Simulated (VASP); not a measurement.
OSZICAR of a VASP run on ZrO$_{2}$ (space group Pca2_1):

**OSZICAR**
```
       N       E                     dE             d eps       ncg     rms          rms(c)
DAV:   1     0.852512086605E+03    0.85251E+03   -0.41572E+04 21888   0.587E+02
DAV:   2    -0.177498506898E+03   -0.10300E+04   -0.94873E+03 24574   0.228E+02
DAV:   3    -0.244805721099E+03   -0.67307E+02   -0.63808E+02 34192   0.507E+01
DAV:   4    -0.246917489313E+03   -0.21118E+01   -0.20925E+01 25360   0.745E+00
DAV:   5    -0.246946609289E+03   -0.29120E-01   -0.29118E-01 25376   0.102E+00    0.543E+01
DAV:   6    -0.192965679247E+03    0.53981E+02   -0.10557E+01 27306   0.163E+01    0.180E+01
DAV:   7    -0.181397653572E+03    0.11568E+02   -0.48972E+00 24176   0.563E+00    0.761E+00
DAV:   8    -0.195788235284E+03   -0.14391E+02   -0.14022E+00 22948   0.353E+00    0.339E+00
DAV:   9    -0.183332638726E+03    0.12456E+02   -0.86791E-01 22418   0.302E+00    0.161E+00
DAV:  10    -0.183425511986E+03   -0.92873E-01   -0.20867E-01 22413   0.125E+00    0.111E+00
DAV:  11    -0.183380087220E+03    0.45425E-01   -0.10091E-02 25736   0.195E-01    0.959E-01
DAV:  12    -0.183515334368E+03   -0.13525E+00   -0.82129E-03 22629   0.259E-01    0.711E-01
DAV:  13    -0.183847149522E+03   -0.33182E+00   -0.13691E-01 22565   0.108E+00    0.228E-01
DAV:  14    -0.183848679833E+03   -0.15303E-02   -0.11038E-02 25760   0.187E-01    0.288E-01
DAV:  15    -0.183880077737E+03   -0.31398E-01   -0.38821E-03 22749   0.189E-01    0.234E-01
DAV:  16    -0.183884869557E+03   -0.47918E-02   -0.11218E-03 22866   0.881E-02    0.147E-01
DAV:  17    -0.183891299522E+03   -0.64300E-02   -0.16043E-03 23231   0.115E-01    0.685E-02
DAV:  18    -0.183891406133E+03   -0.10661E-03   -0.13732E-04 24480   0.214E-02    0.476E-02
DAV:  19    -0.183891390591E+03    0.15542E-04   -0.16776E-06 25717   0.290E-03    0.404E-02
DAV:  20    -0.183891630337E+03   -0.23975E-03   -0.36777E-05 22527   0.189E-02    0.106E-02
DAV:  21    -0.183891631641E+03   -0.13041E-05   -0.34938E-06 25840   0.342E-03    0.622E-03
DAV:  22    -0.183891629420E+03    0.22208E-05   -0.14772E-07 23104   0.108E-03    0.567E-03
DAV:  23    -0.183891635794E+03   -0.63740E-05   -0.13216E-06 22858   0.353E-03    0.221E-03
DAV:  24    -0.183891635813E+03   -0.18566E-07   -0.18212E-07 24864   0.945E-04
   1 F= -.18389164E+03 E0= -.18389164E+03  d E =-.189168E-66
 imaginary and real dielectric function
```

Problem. Which electronic solver shows in the log?

Solution. It is blocked Davidson (ALGO = Normal, or the opening steps of other solvers). The INCAR had ALGO = Normal.

Problem. Can the final energy be trusted as converged?

Solution. Self-consistency was reached. It stopped with EDIFF = 1E-7, NELM = 100 (r2SCAN meta-GGA, plane waves, VASP's PBE PAW potentials (set 64)).

The structure comes from a computed database's ZrO2 entry (Pca2_1); how it stands against other phases isn't given here. It was relaxed first.
